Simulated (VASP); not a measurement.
# BaSrTi2O6 (P1) in VASP: single point with PBEsol

Aim: the single point of BaSrTi2O6 with PBEsol.

Everything below comes from runs of VASP 6.6.1. Logs are shortened: lines on timing, memory, paths and dates and some standing lists are left out, and cuts for length are marked.

## 1. The cell of the first run

The typed cell holds 40 atoms: a = 7.884 Å, b = 7.884 Å, c = 7.884 Å, α = 90.00°, β = 90.00°, γ = 90.00°.

## 2. Single point, PBEsol

Contents of INCAR:

```
SYSTEM = BaSrTi2O6
PREC = Accurate ; ENCUT = 520
EDIFF = 1E-6 ; ISMEAR = -1
SIGMA = 0.05 ; LREAL = Auto
LASPH = .TRUE. ; NELM = 60
ALGO = Normal ; ISIF = 2
LWAVE = .FALSE. ; LCHARG = .FALSE.
GGA = PS ; NBANDS = 186
ISYM = 0
```

Contents of KPOINTS:

```
Automatic mesh
0
Gamma
  1 1 1
  0.25 0.25 0.25
```

Contents of POSCAR:

```
BaSrTi2O6
1.0
    7.8842498159      0.0000000000      0.0000000000
    0.0000000000      7.8842498159      0.0000000000
    0.0000000000      0.0000000000      7.8842498159
Sr Ba Ti O
4 4 8 24
Direct
    0.0061410000      0.0053200000      0.0062240000
    0.0061250000      0.5053030000      0.5062200000
    0.5060850000      0.0053180000      0.5062170000
    0.5060910000      0.5053310000      0.0062100000
    0.0029340000      0.0021560000      0.5030270000
    0.0029380000      0.5021710000      0.0030250000
    0.5028730000      0.0021430000      0.0030280000
    0.5028760000      0.5021380000      0.5030200000
    0.2571670000      0.2563610000      0.2572420000
    0.2570690000      0.2562700000      0.7571480000
    0.2570600000      0.7562650000      0.2571510000
    0.2571730000      0.7563650000      0.7572390000
    0.7570670000      0.2563430000      0.2572240000
    0.7571510000      0.2564260000      0.7573240000
    0.7571470000      0.7564440000      0.2573040000
    0.7570780000      0.7563190000      0.7572110000
    0.2463510000      0.2455810000      0.9962780000
    0.2476920000      0.2469410000      0.4963730000
    0.2476670000      0.7469490000      0.9963740000
    0.2463740000      0.7455880000      0.4962880000
    0.7476470000      0.2468660000      0.9963130000
    0.7463100000      0.2454400000      0.4961980000
    0.7463400000      0.7454460000      0.9962150000
    0.7476260000      0.7468670000      0.4963110000
    0.9961310000      0.2455250000      0.2464620000
    0.9962250000      0.2468790000      0.7477900000
    0.9962290000      0.7468860000      0.2477990000
    0.9961350000      0.7455290000      0.7464570000
    0.4962200000      0.2468880000      0.2477880000
    0.4961150000      0.2455310000      0.7464800000
    0.4961120000      0.7455170000      0.2464380000
    0.4962230000      0.7468630000      0.7478260000
    0.2464350000      0.9953650000      0.2465790000
    0.2477120000      0.9954300000      0.7478350000
    0.2477110000      0.4954340000      0.2478690000
    0.2464080000      0.4953630000      0.7465500000
    0.7476680000      0.9953650000      0.2477270000
    0.7463560000      0.9952890000      0.7464880000
    0.7463810000      0.4953020000      0.2464960000
    0.7476900000      0.4953570000      0.7477300000
```

Potentials or basis: VASP PAW PBE potentials, release 64 (Sr_sv, Ba_sv, Ti_sv, O).

The run is started by

```console
cat potpaw_PBE.64/Sr_sv/POTCAR potpaw_PBE.64/Ba_sv/POTCAR potpaw_PBE.64/Ti_sv/POTCAR potpaw_PBE.64/O/POTCAR > POTCAR
mpirun -np 1 vasp_std > vasp.out
```

OUTCAR:

```text
SYSTEM = BaSrTi2O6
   PREC = Accurate
   ENCUT = 520
   EDIFF = 1E-6
   ISMEAR = -1
   LREAL = Auto
   LASPH = .TRUE.
   NELM = 60
   ISIF = 2
   GGA = PS
   ISYM = 0

 ion  position               nearest neighbor table
   1  0.006  0.005  0.006-  25 2.68  17 2.68  33 2.68  19 2.79  34 2.79  37 2.79  26 2.79  27 2.79
                            21 2.79  38 2.90  28 2.90  23 2.90  16 3.40  15 3.41  12 3.41  14 3.41
   2  0.006  0.505  0.506-  28 2.68  20 2.68  36 2.68  18 2.79  35 2.79  40 2.79  26 2.79  27 2.79
                            24 2.79  39 2.90  25 2.90  22 2.90  13 3.40  14 3.41   9 3.41  15 3.41
   3  0.506  0.005  0.506-  22 2.68  30 2.68  38 2.68  34 2.79  24 2.79  29 2.79  18 2.79  32 2.79
                            37 2.79  33 2.90  20 2.90  31 2.90  11 3.40  15 3.41  12 3.41   9 3.41
   4  0.506  0.505  0.006-  23 2.68  31 2.68  39 2.68  32 2.79  29 2.79  21 2.79  35 2.79  19 2.79
                            40 2.79  36 2.90  17 2.90  30 2.90  10 3.40  14 3.41  12 3.41   9 3.41
   5  0.003  0.002  0.503-  26 2.73  18 2.73  34 2.73  22 2.79  25 2.79  33 2.79  20 2.79  38 2.79
                            28 2.79  27 2.85  37 2.85  24 2.85  15 3.36  13 3.40  16 3.40  11 3.40
   6  0.003  0.502  0.003-  27 2.73  19 2.73  35 2.73  23 2.79  28 2.79  36 2.79  17 2.79  39 2.79
                            25 2.79  26 2.85  40 2.85  21 2.85  14 3.36  16 3.40  13 3.40  10 3.40
   7  0.503  0.002  0.003-  37 2.73  21 2.73  29 2.73  30 2.79  17 2.79  33 2.79  38 2.79  31 2.79
                            23 2.79  34 2.85  19 2.85  32 2.85  12 3.36  10 3.40  11 3.40  16 3.40
   8  0.503  0.502  0.503-  24 2.73  40 2.73  32 2.73  20 2.79  31 2.79  36 2.79  39 2.79  30 2.79
                            22 2.79  35 2.85  18 2.85  29 2.85   9 3.36  13 3.40  10 3.40  11 3.40
   9  0.257  0.256  0.257-  29 1.89  35 1.89  18 1.89  17 2.06  33 2.06  25 2.06   8 3.36   4 3.41
                             3 3.41   2 3.41   1 3.43   7 3.43   5 3.43   6 3.43
  10  0.257  0.256  0.757-  30 1.89  36 1.89  17 1.89  18 2.06  34 2.06  26 2.06   8 3.40   7 3.40
                             6 3.40   4 3.40   3 3.42   2 3.42   1 3.42   5 3.47
  11  0.257  0.756  0.257-  31 1.89  33 1.89  20 1.89  19 2.06  35 2.06  27 2.06   8 3.40   7 3.40
                             5 3.40   3 3.40   1 3.42   4 3.42   2 3.42   6 3.47
  12  0.257  0.756  0.757-  32 1.89  34 1.89  19 1.89  20 2.06  36 2.06  28 2.06   7 3.36   3 3.41
                             4 3.41   1 3.41   2 3.43   8 3.43   6 3.43   5 3.43
  13  0.757  0.256  0.257-  39 1.89  22 1.89  25 1.89  29 2.06  21 2.06  37 2.06   8 3.40   5 3.40
                             6 3.40   2 3.40   4 3.42   3 3.42   1 3.42   7 3.47
  14  0.757  0.256  0.757-  40 1.89  21 1.89  26 1.89  30 2.06  22 2.06  38 2.06   6 3.36   4 3.41
                             2 3.41   1 3.41   3 3.43   7 3.43   8 3.43   5 3.43
  15  0.757  0.756  0.257-  37 1.89  24 1.89  27 1.89  31 2.06  23 2.06  39 2.06   5 3.36   3 3.41
                             1 3.41   2 3.41   4 3.43   7 3.43   8 3.43   6 3.43
  16  0.757  0.756  0.757-  38 1.89  23 1.89  28 1.89  32 2.06  24 2.06  40 2.06   6 3.40   7 3.40
                             5 3.40   1 3.40   4 3.42   3 3.42   2 3.42   8 3.47
  17  0.246  0.246  0.996-  10 1.89   9 2.06   1 2.68   7 2.79   6 2.79   4 2.90
  18  0.248  0.247  0.496-   9 1.89  10 2.06   5 2.73   2 2.79   3 2.79   8 2.85
  19  0.248  0.747  0.996-  12 1.89  11 2.06   6 2.73   1 2.79   4 2.79   7 2.85
  20  0.246  0.746  0.496-  11 1.89  12 2.06   2 2.68   8 2.79   5 2.79   3 2.90
  21  0.748  0.247  0.996-  14 1.89  13 2.06   7 2.73   4 2.79   1 2.79   6 2.85
  22  0.746  0.245  0.496-  13 1.89  14 2.06   3 2.68   5 2.79   8 2.79   2 2.90
[... 16 lines left out ...]
  39  0.746  0.495  0.246-  13 1.89  15 2.06   4 2.68   8 2.79   6 2.79   2 2.90
  40  0.748  0.495  0.748-  14 1.89  16 2.06   8 2.73   2 2.79   4 2.79   6 2.85

IMPORTANT INFORMATION: All symmetrisations will be switched off!
NOSYMM: (Re-)initialisation of all symmetry stuff for point group C_1.

----------------------------------------------------------------------------------------

                                     Primitive cell

  volume of cell :     490.0960

  direct lattice vectors                    reciprocal lattice vectors
     7.884249816  0.000000000  0.000000000     0.126835149  0.000000000  0.000000000
     0.000000000  7.884249816  0.000000000     0.000000000  0.126835149  0.000000000
     0.000000000  0.000000000  7.884249816     0.000000000  0.000000000  0.126835149

  length of vectors
     7.884249816  7.884249816  7.884249816     0.126835149  0.126835149  0.126835149

  position of ions in fractional coordinates (direct lattice)
     0.006141000  0.005320000  0.006224000
     0.006125000  0.505303000  0.506220000
     0.506085000  0.005318000  0.506217000
     0.506091000  0.505331000  0.006210000
     0.002934000  0.002156000  0.503027000
     0.002938000  0.502171000  0.003025000
[... 32 lines left out ...]
     0.746381000  0.495302000  0.246496000
     0.747690000  0.495357000  0.747730000

  ion indices of the primitive-cell ions
   primitive index   ion index
                 1           1
                 2           2
                 3           3
                 4           4
                 5           5
                 6           6
[... 32 lines left out ...]
                39          39
                40          40

----------------------------------------------------------------------------------------

 KPOINTS: Automatic mesh

Automatic generation of k-mesh.
 Grid dimensions read from file:
 generate k-points for:    1    1    1

 Generating k-lattice:

  Cartesian coordinates                     Fractional coordinates (reciprocal lattice)
     0.126835149  0.000000000  0.000000000     1.000000000  0.000000000  0.000000000
     0.000000000  0.126835149  0.000000000     0.000000000  1.000000000  0.000000000
     0.000000000  0.000000000  0.126835149     0.000000000  0.000000000  1.000000000

  Length of vectors
     0.126835149  0.126835149  0.126835149

  Shift w.r.t. Gamma in fractional coordinates (k-lattice)
     0.250000000  0.250000000  0.250000000

 Subroutine IBZKPT returns following result:
 ===========================================

 Found      4 irreducible k-points:

 Following reciprocal coordinates:
            Coordinates               Weight
  0.250000  0.250000  0.250000      2.000000
 -0.250000  0.250000  0.250000      2.000000
 -0.250000 -0.250000  0.250000      2.000000
  0.250000 -0.250000  0.250000      2.000000
   k-points           NKPTS =      4   k-points in BZ     NKDIM =      4   number of bands    NBANDS=    186
   number of dos      NEDOS =    301   number of ions     NIONS =     40
   total plane-waves  NPLWV = 216000
   dimension x,y,z NGX =    60 NGY =   60 NGZ =   60
   dimension x,y,z NGXF=   120 NGYF=  120 NGZF=  120
   ions per type =               4   4   8  24
   NGX,Y,Z   is equivalent  to a cutoff of  12.65, 12.65, 12.65 a.u.
   NGXF,Y,Z  is equivalent  to a cutoff of  25.30, 25.30, 25.30 a.u.
 SYSTEM =  BaSrTi2O6
   PREC   = accura    normal or accurate (medium, high low for compatibility)
   ISTART =      0    job   : 0-new  1-cont  2-samecut
   ICHARG =      2    charge: 1-file 2-atom 10-const
   ISPIN  =      1    spin polarized calculation?
   LNONCOLLINEAR =      F non collinear calculations
   LSORBIT =      F    spin-orbit coupling
   LASPH  =      T    aspherical Exc in radial PAW
   ENCUT  =  520.0 eV  38.22 Ry    6.18 a.u.  14.66 14.66 14.66*2*pi/ulx,y,z
   NELM   =     60;   NELMIN=  2; NELMDL= -5     # of ELM steps
   EDIFF  = 0.1E-05   stopping-criterion for ELM
   LREAL  =      T    real-space projection
   EDIFFG = 0.1E-04   stopping-criterion for IOM
   NSW    =      0    number of steps for IOM
   IBRION =     -1    ionic relax: 0-MD 1-quasi-New 2-CG
   NFREE  =      0    steps in history (QN), initial steepest desc. (CG)
   ISIF   =      2    stress and relaxation
   ISYM   =      0    0-nonsym 1-usesym 2-fastsym
   POTIM  = 0.5000    time-step for ionic-motion
   TEBEG  =    0.0;   TEEND  =   0.0 temperature during run
   PSTRESS=    0.0 pullay stress
   NELECT =     320.0000    total number of electrons
   NUPDOWN=      -1.0000    fix difference up-down
   EMIN   =  10.00;   EMAX   =-10.00  energy-range for DOS
   EFERMI =   0.00;   METHOD = LEGACY
   ISMEAR =    -1;   SIGMA  =   0.05  broadening in eV -4-tet -1-fermi 0-gaus
   EFERMI_NEDOS =   21; number of points for ismear=-14 and -15
   IALGO  =     38    algorithm
   IMIX   =      4    mixing-type and parameters
     AMIX     =   0.40;   BMIX     =  1.00
     AMIX_MAG =   1.60;   BMIX_MAG =  1.00
  volume/ion in A,a.u.               =      12.25        82.68
  Fermi-wavevector in a.u.,A,eV,Ry     =   1.420249  2.683881 27.444404  2.017107
  Thomas-Fermi vector in A             =   2.541184
   LORBIT       =      0    0 simple, 1 ext, 2 COOP (PROOUT), +10 PAW based schemes
   GGA     = PS    functional components
   LHFCALC =     F    Hartree Fock is set to
   AEXX    =    0.0000 exact exchange contribution
   IVDW    =     0    specifies the selected vdW correction
   LEPSILON=     F    determine dielectric tensor
   LRPA    =     F    only Hartree local field effects (RPA)
 non-spin polarized calculation
  energy-cutoff  :      520.00
  volume of cell :      490.10
 maximum number of plane-waves:     13202
 NGX is ok and might be reduce to    60
   NGX = 29   NGY = 29   NGZ = 29

 number of electron     319.9999984 magnetization

 Free energy of the ion-electron system (eV)
  ---------------------------------------------------
  ext. energy  EPLUGINS =         0.00000000
  ---------------------------------------------------
  free energy    TOTEN  =      -335.78265564 eV

  energy without entropy =     -335.78265564  energy(sigma->0) =     -335.78265564

 E-fermi :   4.9491     XC(G=0): -11.5659

 val. band max:        3.7055874167   @ k =   0.2500   0.2500   0.2500
 cond. band min:       6.3691845400   @ k =   0.2500  -0.2500   0.2500
 fundamental gap:      2.6635971232
 Fermi energy:         4.9491181347

 k-point     1 :       0.2500    0.2500    0.2500
  band No.  band energies     occupation
      1     -52.1848      2.00000
      2     -52.1841      2.00000
      3     -52.1834      2.00000
      4     -52.1829      2.00000
      5     -52.1825      2.00000
      6     -52.1819      2.00000
[... 164 lines left out ...]
    171       7.5048      0.00000
    172       7.5050      0.00000

 k-point     2 :      -0.2500    0.2500    0.2500
  band No.  band energies     occupation
      1     -52.1848      2.00000
      2     -52.1841      2.00000
      3     -52.1834      2.00000
      4     -52.1829      2.00000
      5     -52.1825      2.00000
      6     -52.1819      2.00000
[... 164 lines left out ...]
    171       7.5421      0.00000
    172       7.5485      0.00000

 k-point     3 :      -0.2500   -0.2500    0.2500
  band No.  band energies     occupation
      1     -52.1848      2.00000
      2     -52.1841      2.00000
      3     -52.1834      2.00000
      4     -52.1829      2.00000
      5     -52.1825      2.00000
      6     -52.1819      2.00000
[... 164 lines left out ...]
    171       7.5420      0.00000
    172       7.5485      0.00000

 k-point     4 :       0.2500   -0.2500    0.2500
  band No.  band energies     occupation
      1     -52.1848      2.00000
      2     -52.1841      2.00000
      3     -52.1834      2.00000
      4     -52.1829      2.00000
      5     -52.1825      2.00000
      6     -52.1819      2.00000
[... 164 lines left out ...]
    171       7.5418      0.00000
    172       7.5487      0.00000
 [bands above 172 left out]

------------------------ aborting loop because EDIFF is reached ----------------------------------------

  FORCE on cell =-STRESS in cart. coord.  units (eV):
  Direction    XX          YY          ZZ          XY          YZ          ZX
  --------------------------------------------------------------------------------------
  -------------------------------------------------------------------------------------
  Total        4.6319804      4.6732307      4.6071785      0.7261176      0.7181295      0.6858579
  in kB       15.1424507     15.2773024     15.0613705      2.3737579      2.3476440      2.2421445
  external PRESSURE =      15.1603745 kB  Pullay stress =       0.0000000 kB

 VOLUME and BASIS-vectors are now :
 -----------------------------------------------------------------------------
  energy-cutoff  :      520.00
  volume of cell :      490.10
      direct lattice vectors                 reciprocal lattice vectors
     7.884249816  0.000000000  0.000000000     0.126835149  0.000000000  0.000000000
     0.000000000  7.884249816  0.000000000     0.000000000  0.126835149  0.000000000
     0.000000000  0.000000000  7.884249816     0.000000000  0.000000000  0.126835149

 POSITION                                       TOTAL-FORCE (eV/Angst)
 -----------------------------------------------------------------------------------
      0.04842      0.04194      0.04907        -0.017279     -0.015911     -0.017049
      0.04829      3.98394      3.99116        -0.016527     -0.015527     -0.016988
      3.99010      0.04193      3.99114        -0.016448     -0.016721     -0.017255
      3.99015      3.98416      0.04896        -0.016421     -0.016891     -0.016984
      0.02313      0.01700      3.96599        -0.036016     -0.037608     -0.034986
      0.02316      3.95924      0.02385        -0.035877     -0.038610     -0.034569
[... 32 lines left out ...]
      5.88465      3.90508      1.94344         0.027293      0.063396      0.026939
      5.89497      3.90552      5.89529         0.040752      0.057325      0.040352
 -----------------------------------------------------------------------------------
    total drift:                               -0.002561      0.017044      0.023494

  FREE ENERGIE OF THE ION-ELECTRON SYSTEM (eV)
  ---------------------------------------------------
  free  energy   TOTEN  =      -335.7826556366 eV

  energy  without entropy=     -335.7826556366  energy(sigma->0) =     -335.78265564
```

Wall time 20 min (1 thread of AMD EPYC 7R13, shared host); peak memory 0.62 GiB.

Results:

```
Free energy            : -335.7827 eV
Pressure               : 1.5 GPa
Largest force          : 0.179 eV/Å
Band gap on the k mesh : 2.66 eV
```

Forces on the atoms (eV/Å):
```
Sr  -0.017 -0.016 -0.017
Sr  -0.017 -0.016 -0.017
Sr  -0.016 -0.017 -0.017
Sr  -0.016 -0.017 -0.017
Ba  -0.036 -0.038 -0.035
Ba  -0.036 -0.039 -0.035
Ba  -0.033 -0.037 -0.036
Ba  -0.033 -0.037 -0.035
Ti  -0.099 -0.095 -0.095
Ti  -0.103 -0.101 -0.103
Ti  -0.102 -0.101 -0.103
Ti  -0.100 -0.096 -0.095
Ti  -0.102 -0.102 -0.104
Ti  -0.101 -0.103 -0.096
Ti  -0.102 -0.102 -0.098
Ti  -0.105 -0.102 -0.104
O    0.028  0.025  0.064
O    0.041  0.041  0.049
O    0.042  0.041  0.050
O    0.028  0.025  0.063
O    0.045  0.043  0.052
O    0.028  0.027  0.069
O    0.027  0.027  0.066
O    0.045  0.044  0.052
O    0.066  0.026  0.028
O    0.052  0.042  0.042
O    0.052  0.042  0.042
O    0.065  0.026  0.027
O    0.052  0.042  0.042
O    0.066  0.026  0.027
O    0.066  0.026  0.028
O    0.052  0.042  0.041
O    0.025  0.061  0.025
O    0.038  0.054  0.040
O    0.037  0.054  0.038
O    0.026  0.062  0.026
O    0.042  0.057  0.041
O    0.028  0.064  0.027
O    0.027  0.063  0.027
O    0.041  0.057  0.040
```

Caveat: the PAW data sets were made with another functional, which shifts forces and pressure a little; spin-orbit coupling is left out, which moves the levels of the heavy elements; a shifted mesh leaves out Γ, where band edges can lie. A k mesh can miss the band edges.
